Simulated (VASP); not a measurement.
LaB₆ (cab6) is relaxed at rising pressure, each step from the one before. Symmetry mostly holds the structure type, and other phases were not tried. The k-mesh is the same at every pressure.

Given:

```yaml
crystal:
  lattice:
    - [4.09907, 0.00000, 0.00000]
    - [0.00000, 4.09907, 0.00000]
    - [0.00000, 0.00000, 4.09907]
  atoms:
    - { symbol: La, position: [0.00000, 0.00000, 0.00000] }
    - { symbol: B, position: [0.80013, 0.50000, 0.50000] }
    - { symbol: B, position: [0.50000, 0.19987, 0.50000] }
    - { symbol: B, position: [0.50000, 0.80013, 0.50000] }
    - { symbol: B, position: [0.19987, 0.50000, 0.50000] }
    - { symbol: B, position: [0.50000, 0.50000, 0.80013] }
    - { symbol: B, position: [0.50000, 0.50000, 0.19987] }
```

The numbers are results of LDA (Ceperley-Alder, Perdew-Zunger), VASP's LDA PAW potentials (set 64) (plane waves; VASP 6.6.1), not measurements. Numerical set-up: 620 eV cut-off, 8×8×8 Γ-centred mesh, first-order Methfessel-Paxton smearing of 0.10 eV, potentials La B.

```csv
P (GPa),V (Å³/atom),H − H(0) (eV/atom),space group,gap on the mesh (eV),k-mesh
0,9.84,0.000,Pm-3m,0.00,8×8×8
5,[?],[?],Pm-3m,0.00,8×8×8
10,[?],[?],Pm-3m,0.00,8×8×8
20,8.99,1.172,Pm-3m,0.00,8×8×8
30,8.67,1.723,Pm-3m,0.00,8×8×8
45,8.27,2.516,Pm-3m,0.00,8×8×8
```

Task: Some entries are withheld; supply them.

Result: 
- 5, V (Å³/atom): 9.59
- 5, H − H(0) (eV/atom): 0.303
- 10, V (Å³/atom): 9.37
- 10, H − H(0) (eV/atom): 0.599

Pressures at which the relaxation failed are left out.

The compound is LaB6 in the cab6 structure. The electron count is odd and the run is not spin-polarised, which forces a metal.
